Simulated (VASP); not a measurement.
**Gap, carriers and strain in SiPb**

The runs below take SiPb at its given cell and follow the band edges through several levels. The cell is generated by rule, not measured, and may not be a known phase.

Calculated with VASP 6.6.1; PBEsol; plane waves and PAW (Pb_d, Si), in the first sound run; inputs show where later runs differ.

The structure was built from a prototype and need not be the compound's stable phase.

## 1. The structure

Symmetry: Pm-3m, No. 221, cubic system. Conventional cell: a = 3.989 Å, b = 3.989 Å, c = 3.989 Å, α = 90.00°, β = 90.00°, γ = 90.00°. Nearest to Pb lie 8 Si at 3.45 Å. Si has 8 Pb at 3.45 Å nearest. Farther neighbours are not listed.

## 2. Relaxation of the atoms

The cell is kept as given; the atoms are relaxed first, so that no residual force shifts the band edges.

INCAR

```
SYSTEM = SiPb
PREC = Accurate
ENCUT = 400
EDIFF = 1E-06
NELM = 100
ISMEAR = 0
SIGMA = 0.02
LREAL = .FALSE.
ALGO = Normal
GGA = PS
NBANDS = 15
LORBIT = 11
LWAVE = .FALSE.
LCHARG = .FALSE.
KPAR = 4
IBRION = 2
NSW = 40
ISIF = 2
EDIFFG = -0.005
```

POSCAR

```
SiPb
1.0
    3.9889100000      0.0000000000      0.0000000000
    0.0000000000      3.9889100000      0.0000000000
    0.0000000000      0.0000000000      3.9889100000
Pb Si
1 1
Direct
    0.0000000000      0.0000000000      0.0000000000
    0.5000000000      0.5000000000      0.5000000000
```

KPOINTS

```
Automatic mesh
0
Gamma
8 8 8
0 0 0
```

Potentials, in the order of the species: Pb_d and Si (PBE family, release 64).

Command:

```
$ mpirun -np 4 vasp_std
```

The program printed:

```text
[banner, memory and clock lines left out]
running    4 mpi-ranks, on    1 nodes
 distrk:  each k-point on    1 cores,    4 groups
 distr:  one band on    1 cores,    1 groups

 POSCAR found type information on POSCAR PbSi
 POSCAR found :  2 types and       2 ions
|                                                                             |
|               ----> ADVICE to this user running VASP <----                  |
|                                                                             |
|     You enforced a specific xc type in the INCAR file but a different       |
|     [... a line on the potential file left out ...]
|     I HOPE YOU KNOW WHAT YOU ARE DOING!                                     |
|                                                                             |

 LDA part: xc-table for (Slater+PW92), standard interpolation
 POSCAR, INCAR and KPOINTS ok, starting setup
 FFT: planning ... GRIDC
 FFT: planning ... GRID_SOFT
 FFT: planning ... GRID
 WAVECAR not read
 entering main loop
       N       E                     dE             d eps       ncg     rms          rms(c)
DAV:   1     0.115577228516E+03    0.11558E+03   -0.72079E+03  1050   0.962E+02
DAV:   2    -0.146827815076E+01   -0.11705E+03   -0.11371E+03  1113   0.269E+02
DAV:   3    -0.791058210200E+01   -0.64423E+01   -0.64044E+01  1386   0.691E+01
DAV:   4    -0.804563925223E+01   -0.13506E+00   -0.13503E+00  1254   0.121E+01
DAV:   5    -0.805139491750E+01   -0.57557E-02   -0.57554E-02  1520   0.205E+00    0.105E+00
DAV:   6    -0.802188168040E+01    0.29513E-01   -0.45934E-02  1316   0.258E+00    0.582E-01
DAV:   7    -0.801504493269E+01    0.68367E-02   -0.22574E-02  1407   0.142E+00    0.167E-01
DAV:   8    -0.801459517278E+01    0.44976E-03   -0.22339E-03  1288   0.606E-01    0.559E-02
DAV:   9    -0.801460917212E+01   -0.13999E-04   -0.32150E-04  1486   0.161E-01    0.377E-02
DAV:  10    -0.801459959403E+01    0.95781E-05   -0.13578E-04  1323   0.159E-01    0.707E-03
DAV:  11    -0.801459528225E+01    0.43118E-05   -0.19453E-05  1386   0.620E-02    0.197E-03
DAV:  12    -0.801459531888E+01   -0.36623E-07   -0.85326E-07   897   0.755E-03
   1 F= -.80145953E+01 E0= -.80143811E+01  d E =-.801460E+01
 curvature:   0.00 expect dE= 0.000E+00 dE for cont linesearch  0.000E+00
 trial: gam= 0.00000 g(F)=  0.000E+00 g(S)=  0.000E+00 ort = 0.000E+00 (trialstep = 0.100E+01)
 search vector abs. value=  0.100E-09
 reached required accuracy - stopping structural energy minimisation
```

Wall time 7 s (4 MPI ranks of AMD EPYC 7R43, shared host); peak memory 0.51 GiB; 25 s of CPU time.

The logs omit lines about the potential files and the build; timing stands in the text.

OUTCAR, selected parts (step 2):

```text
ion  position               nearest neighbor table
   1  0.000  0.000  0.000-   2 3.45   2 3.45   2 3.45   2 3.45   2 3.45   2 3.45   2 3.45   2 3.45

  LATTYP: Found a simple cubic cell.
 ALAT       =     3.9889100000

 Subroutine GETGRP returns: Found 48 space group operations
 (whereof 48 operations were pure point group operations)

The static configuration has the point symmetry O_h .

 Found     35 irreducible k-points:

   k-points           NKPTS =     35   k-points in BZ     NKDIM =     35   number of bands    NBANDS=     15

   dimension x,y,z NGX =    28 NGY =   28 NGZ =   28
   dimension x,y,z NGXF=    56 NGYF=   56 NGZF=   56

   ENCUT  =  400.0 eV  29.40 Ry    5.42 a.u.   6.50  6.50  6.50*2*pi/ulx,y,z

   NELECT =      18.0000    total number of electrons

 k-points in reciprocal lattice and weights: Automatic mesh
   0.00000000  0.00000000  0.00000000       0.002
   0.12500000  0.00000000  0.00000000       0.012
   0.25000000  0.00000000  0.00000000       0.012
   0.37500000  0.00000000  0.00000000       0.012
   0.50000000  0.00000000  0.00000000       0.006
   0.12500000  0.12500000  0.00000000       0.023
   0.25000000  0.12500000  0.00000000       0.047
   0.37500000  0.12500000  0.00000000       0.047
   0.50000000  0.12500000  0.00000000       0.023
[...]
0.50000000  0.50000000  0.37500000       0.012
   0.50000000  0.50000000  0.50000000       0.002

 average (electrostatic) potential at core
       1 -92.6584       2 -85.3990

 E-fermi :   4.4725

 k-point     1 :       0.0000    0.0000    0.0000
  band No.  band energies     occupation
    ...
      6      -5.8182      2.00000
      7      -0.0759      2.00000
      8       4.2265      2.00000
      9       4.2265      2.00000
     10       4.2265      2.00000
     11       8.6324      0.00000
     12       8.6324      0.00000
     13      10.4060      0.00000
     14      10.4060      0.00000
     15      10.4060      0.00000

 k-point     2 :       0.1250    0.0000    0.0000
  band No.  band energies     occupation
    ...
      6      -5.6825      2.00000
      7      -0.3905      2.00000
      8       4.0580      2.00000
      9       4.3719      2.00000
     10       4.3719      2.00000
     11       8.7458      0.00000
     12       9.1826      0.00000
     13       9.9152      0.00000
     14       9.9764      0.00000
     15       9.9764      0.00000

 k-point     3 :       0.2500    0.0000    0.0000
  band No.  band energies     occupation
    ...
      4     -12.2940      2.00000
      5     -12.2806      2.00000
      6      -5.2830      2.00000
      7      -1.2382      2.00000
      8       4.0430      2.00000
      9       4.7977      0.00000
     10       4.7977      0.00000
     11       7.9925      0.00000
     12       8.9548      0.00000
     13       8.9548      0.00000
    ...

  Total       -3.7442211     -3.7442211     -3.7442211     -0.0000000     -0.0000000      0.0000000
  in kB      -94.5168748    -94.5168748    -94.5168748     -0.0000000     -0.0000000      0.0000000
  external PRESSURE =     -94.5168748 kB  Pullay stress =       0.0000000 kB

  energy-cutoff  :      400.00
  volume of cell :       63.47
      direct lattice vectors                 reciprocal lattice vectors
     3.988910000  0.000000000  0.000000000     0.250695052  0.000000000  0.000000000
     0.000000000  3.988910000  0.000000000     0.000000000  0.250695052  0.000000000
     0.000000000  0.000000000  3.988910000     0.000000000  0.000000000  0.250695052

 POSITION                                       TOTAL-FORCE (eV/Angst)
 -----------------------------------------------------------------------------------
      0.00000      0.00000      0.00000         0.000000      0.000000      0.000000
      1.99446      1.99446      1.99446         0.000000      0.000000      0.000000
 -----------------------------------------------------------------------------------
    total drift:                               -0.000000      0.000000     -0.000000

  FREE ENERGIE OF THE ION-ELECTRON SYSTEM (eV)
  ---------------------------------------------------
  free  energy   TOTEN  =        -8.0145953189 eV

  energy  without entropy=       -8.0141668091  energy(sigma->0) =       -8.01438106

 reached required accuracy - stopping structural energy minimisation

 total charge
# of ion       s       p       d       tot
------------------------------------------
    1        1.404   0.612   9.810  11.826
    2        0.920   0.556   0.000   1.476
--------------------------------------------------
tot          2.324   1.168   9.810  13.302

[... 3 further parts left out ...]
```

CONTCAR:

```
SiPb
   1.00000000000000
     3.9889100000000002    0.0000000000000000    0.0000000000000000
     0.0000000000000000    3.9889100000000002    0.0000000000000000
     0.0000000000000000    0.0000000000000000    3.9889100000000002
  Pb              Si
     1     1
Direct
     0.0000000000000000    0.0000000000000000    0.0000000000000000
     0.5000000000000000    0.5000000000000000    0.5000000000000000
```

The k-mesh is coarse for a metal. The PAW data sets were made with PBE, which is usual practice but a small mismatch for other functionals. The run keeps the 48 symmetry operations of its start, so it cannot find a distortion of lower symmetry.

The forces vanish from the start, and no atom moves.

This step gave:

```
SCF cycles              : 12
electrons               : 18
bands                   : 15
irreducible k-points    : 35
symmetry operations     : 48
free energy (TOTEN)     : -8.015 eV
energy at zero smearing : -8.014 eV
Fermi energy            : 4.473 eV
pressure                : -9.452 GPa
metallic                : yes
```

## 3. Bands on a dense mesh

A dense even mesh and a path are solved together, since either alone can miss a band edge.

INCAR: that of step 2 with these lines changed.

```diff
@@ -10,3 +10,3 @@
 GGA = PS
-NBANDS = 15
+NBANDS = 21
 LORBIT = 11
@@ -15,5 +15,2 @@
 KPAR = 4
-IBRION = 2
-NSW = 40
 ISIF = 2
-EDIFFG = -0.005
```

POSCAR is that of step 2.

KPOINTS

```
Automatic mesh
0
Gamma
10 10 10
0 0 0
```

KPOINTS_OPT

```
Line mode
24
Line-mode
Reciprocal
  0.00000000   0.00000000   0.00000000 GAMMA
  0.00000000   0.50000000   0.00000000 X

  0.00000000   0.50000000   0.00000000 X
  0.50000000   0.50000000   0.00000000 M

  0.50000000   0.50000000   0.00000000 M
  0.00000000   0.00000000   0.00000000 GAMMA

  0.00000000   0.00000000   0.00000000 GAMMA
  0.50000000   0.50000000   0.50000000 R

  0.50000000   0.50000000   0.50000000 R
  0.00000000   0.50000000   0.00000000 X

  0.50000000   0.50000000   0.00000000 M
  0.50000000   0.50000000   0.50000000 R
```

Command:

```
$ mpirun -np 4 vasp_std
```

The program printed:

```text
[banner, memory and clock lines left out]
running    4 mpi-ranks, on    1 nodes
 distrk:  each k-point on    1 cores,    4 groups
 distr:  one band on    1 cores,    1 groups

 POSCAR found type information on POSCAR PbSi
 POSCAR found :  2 types and       2 ions
 [... a notice as in an earlier step ...]

 LDA part: xc-table for (Slater+PW92), standard interpolation
 POSCAR, INCAR and KPOINTS ok, starting setup
 FFT: planning ... GRIDC
 FFT: planning ... GRID_SOFT
 FFT: planning ... GRID
 WAVECAR not read
 entering main loop
       N       E                     dE             d eps       ncg     rms          rms(c)
DAV:   1     0.125907027914E+03    0.12591E+03   -0.67496E+03  2373   0.674E+02
DAV:   2    -0.284091877031E+00   -0.12619E+03   -0.11908E+03  2469   0.219E+02
DAV:   3    -0.785845010507E+01   -0.75744E+01   -0.75111E+01  3043   0.585E+01
DAV:   4    -0.802591620863E+01   -0.16747E+00   -0.16736E+00  2829   0.916E+00
DAV:   5    -0.803297223557E+01   -0.70560E-02   -0.70556E-02  3181   0.182E+00    0.106E+00
DAV:   6    -0.800115206949E+01    0.31820E-01   -0.40625E-02  3203   0.192E+00    0.592E-01
DAV:   7    -0.799439492671E+01    0.67571E-02   -0.18406E-02  3229   0.957E-01    0.181E-01
DAV:   8    -0.799388687384E+01    0.50805E-03   -0.19410E-03  3051   0.393E-01    0.585E-02
DAV:   9    -0.799391359168E+01   -0.26718E-04   -0.37511E-04  3475   0.113E-01    0.382E-02
DAV:  10    -0.799388841046E+01    0.25181E-04   -0.43963E-05  3187   0.590E-02    0.234E-02
DAV:  11    -0.799388271468E+01    0.56958E-05   -0.14848E-05  3258   0.332E-02    0.338E-03
DAV:  12    -0.799388244323E+01    0.27145E-06   -0.27191E-06  2663   0.655E-03
   1 F= -.79938824E+01 E0= -.79936735E+01  d E =-.417877E-03
 Start KPOINTS_OPT (optional k-point list driver)
k-point batch [1-56\144]
       N       E                     dE             ncg
DAV:   1     0.858511671909E+03   -0.19141E+05     2378
DAV:   2    -0.632525454416E+04   -0.71838E+04     2474
DAV:   3    -0.679641416096E+04   -0.47116E+03     2886
DAV:   4    -0.680789819024E+04   -0.11484E+02     2869
DAV:   5    -0.680837479561E+04   -0.47661E+00     3252
DAV:   6    -0.680839208297E+04   -0.17287E-01     3206
DAV:   7    -0.680839224925E+04   -0.16628E-03     3281
DAV:   8    -0.680839225119E+04   -0.19358E-05     2298
DAV:   9    -0.680839225153E+04   -0.34402E-06     1928
[...]
k-point batch [113-144\144]
       N       E                     dE             ncg
DAV:   1     0.137734895784E+05   -0.16409E+05     1357
DAV:   2     0.980002831030E+04   -0.39735E+04     1389
DAV:   3     0.954487640885E+04   -0.25515E+03     1776
DAV:   4     0.953901944312E+04   -0.58570E+01     1757
DAV:   5     0.953877749787E+04   -0.24195E+00     1907
DAV:   6     0.953877056741E+04   -0.69305E-02     1866
DAV:   7     0.953877045624E+04   -0.11117E-03     1940
DAV:   8     0.953877045518E+04   -0.10567E-05     1445
DAV:   9     0.953877045501E+04   -0.17433E-06     1218
```

The job ended after 31 s (4 MPI ranks; peak memory 0.71 GiB; 2 min of CPU time).

Parts of OUTCAR (step 3):

```text
The static configuration has the point symmetry O_h .

 Found     56 irreducible k-points:

   k-points           NKPTS =     56   k-points in BZ     NKDIM =     56   number of bands    NBANDS=     21

   NELECT =      18.0000    total number of electrons

 E-fermi :   4.4469

 k-point     1 :       0.0000    0.0000    0.0000
  band No.  band energies     occupation
    ...
      6      -5.8199      2.00000
      7      -0.0680      2.00000
      8       4.2323      2.00000
      9       4.2323      2.00000
     10       4.2323      2.00000
     11       8.6350      0.00000
     12       8.6350      0.00000
     13      10.4081      0.00000
     14      10.4081      0.00000
     15      10.4081      0.00000
    ...

 k-point     2 :       0.1000    0.0000    0.0000
  band No.  band energies     occupation
    ...
      6      -5.7330      2.00000
      7      -0.2708      2.00000
      8       4.1070      2.00000
      9       4.3256      2.00000
     10       4.3256      2.00000
     11       8.7078      0.00000
     12       9.0934      0.00000
     13       9.9749      0.00000
     14      10.1269      0.00000
     15      10.1269      0.00000
    ...

  Total       -3.7010137     -3.7010137     -3.7010137     -0.0000000      0.0000000     -0.0000000
  in kB      -93.4261744    -93.4261744    -93.4261744     -0.0000000      0.0000000     -0.0000000
  external PRESSURE =     -93.4261744 kB  Pullay stress =       0.0000000 kB

  FREE ENERGIE OF THE ION-ELECTRON SYSTEM (eV)
  ---------------------------------------------------
  free  energy   TOTEN  =        -7.9938824432 eV

  energy  without entropy=       -7.9934645661  energy(sigma->0) =       -7.99367350

 total charge
# of ion       s       p       d       tot
------------------------------------------
    1        1.405   0.609   9.810  11.824
    2        0.920   0.558   0.000   1.478
--------------------------------------------------
tot          2.325   1.167   9.810  13.303

[... 7 parts as in an earlier step ...]

[... 6 further parts left out ...]
```

This step gave:

```
bands                   : 21
irreducible k-points    : 56
free energy (TOTEN)     : -7.994 eV
energy at zero smearing : -7.994 eV
Fermi energy            : 4.447 eV
pressure                : -9.343 GPa
```

The electronic bands at the labelled points (eV, zero at the Fermi level; # counts the bands kept):

| point | #1 | #2 | #3 | #4 | #5 | #6 | #7 | #8 |
| --- | --- | --- | --- | --- | --- | --- | --- | --- |
| Γ | -10.27 | -4.51 | -0.21 | -0.21 | -0.21 | 4.19 | 4.19 | 5.96 |
| 0.48 of the way | -9.78 | -5.59 | -0.42 | 0.31 | 0.31 | 3.68 | 4.60 | 4.61 |
| X | -8.63 | -7.39 | 0.69 | 1.15 | 1.59 | 1.59 | 2.60 | 2.60 |
| 0.52 of the way | -8.19 | -6.88 | -1.75 | -1.72 | 1.80 | 3.18 | 3.44 | 3.74 |
| M | -7.65 | -6.19 | -3.28 | -3.28 | 2.01 | 3.94 | 4.54 | 4.54 |
| 0.48 of the way | -9.13 | -5.96 | -2.25 | 0.56 | 0.95 | 2.03 | 4.07 | 5.09 |
| Γ | -10.27 | -4.51 | -0.21 | -0.21 | -0.21 | 4.19 | 4.19 | 5.96 |
| 0.48 of the way | -8.85 | -5.88 | -1.51 | -1.51 | 0.38 | 3.13 | 3.13 | 3.99 |
| R | -6.87 | -5.59 | -0.87 | -0.87 | -0.87 | -0.80 | -0.80 | -0.80 |
| 0.48 of the way | -7.78 | -6.45 | -1.74 | -1.73 | -0.07 | 0.35 | 3.25 | 3.86 |
| X | -8.63 | -7.39 | 0.69 | 1.15 | 1.59 | 1.59 | 2.60 | 2.60 |
| jump to M | -7.65 | -6.19 | -3.28 | -3.28 | 2.01 | 3.94 | 4.54 | 4.54 |
| 0.48 of the way | -7.34 | -5.95 | -2.70 | -2.70 | 0.41 | 1.09 | 2.11 | 2.11 |
| R | -6.87 | -5.59 | -0.87 | -0.87 | -0.87 | -0.80 | -0.80 | -0.80 |

Of the projections kept (Pb, Si), the largest for each band there; the rest of the weight can lie on other orbitals:

| point | #1 | #2 | #3 | #4 | #5 | #6 | #7 | #8 |
| --- | --- | --- | --- | --- | --- | --- | --- | --- |
| Γ | Pb 0.77 | Si 0.52 | Si 0.54 | Si 0.54 | Si 0.54 | Pb 1.00 | Pb 1.00 | Pb 0.63 |
| X | Pb 0.98 | Si 0.89 | Si 0.57 | Pb 0.61 | Si 0.95 | Si 0.95 | Pb 1.00 | Pb 1.00 |
| M | Pb 1.00 | Si 0.97 | Pb 0.59 | Pb 0.59 | Si 1.00 | Pb 1.00 | Pb 0.54 | Pb 0.54 |
| Γ | Pb 0.77 | Si 0.52 | Si 0.54 | Si 0.54 | Si 0.54 | Pb 1.00 | Pb 1.00 | Pb 0.63 |
| R | Pb 1.00 | Si 1.00 | Si 0.89 | Si 0.89 | Si 0.89 | Pb 1.00 | Pb 1.00 | Pb 1.00 |
| X | Pb 0.98 | Si 0.89 | Si 0.57 | Pb 0.61 | Si 0.95 | Si 0.95 | Pb 1.00 | Pb 1.00 |

The electronic bands as a text plot (rows in eV, shown from -8.0 to 5.5 only):

```
    5.2 | **  ***           *****  *                     *
    4.7 | ****        ******  * *   **               **
    4.1 |**  *      ******  ** * ***  ****          ** *  *
    3.5 |   * *    ****  ***         *    *        ** *   **
    3.0 |    * * ***       *  *       ***          *   **
    2.4 |     * ***         *            * *            ** **
    1.8 |       ***********  *        *     *     *    **** **
    1.3 |      **          **        * *  *      *    **** *  *
    0.7 |    ** **           ***    *      ***   *  *** **  **
    0.2 | *** ** *          * **** *    *    *  *  ***  *    ***
   -0.4 |*****    *             *****    *    ** ***   *      ***
   -1.0 |          *       *   *     **   *   ****   **         *
   -1.5 |          *      *   *        *******  *   **         *
   -2.1 |           *        *                   ***          *
   -2.7 |            *   * **                               **
   -3.2 |             *****                               **
   -3.8 |
   -4.3 |*                       ***
   -4.9 | **                   **   *
   -5.5 |   *                 *      ***     ****              **
   -6.0 |    *         **  ***          *****    **       *****
   -6.6 |     *     ***  **                        ***
   -7.2 |      *****                       ********   ****  *****
   -7.7 |            *****                *        **     **
         Γ      X      M          Γ            R        X|M     R
```

At -9.3 GPa the cell is away from the equilibrium volume of this level: left free, it would shrink.

[end of part 1 of 3]

[Lines on the potential files, build, host, timing and source positions are cut from VASP's logs without a mark.]

[Logs are printed without paths, hosts, clocks, repeated set-up lines and the standing remarks that a program may print on its own settings, such as how far it seeks lower states.]

[Hosts, paths, dates, database ids (printed as entryN), source tags and the programs' standing remarks are cut or masked in the printed files.]

[In band tables of VASP the shares of atoms and orbitals are scaled to a sum of 1 inside the atoms' spheres.]
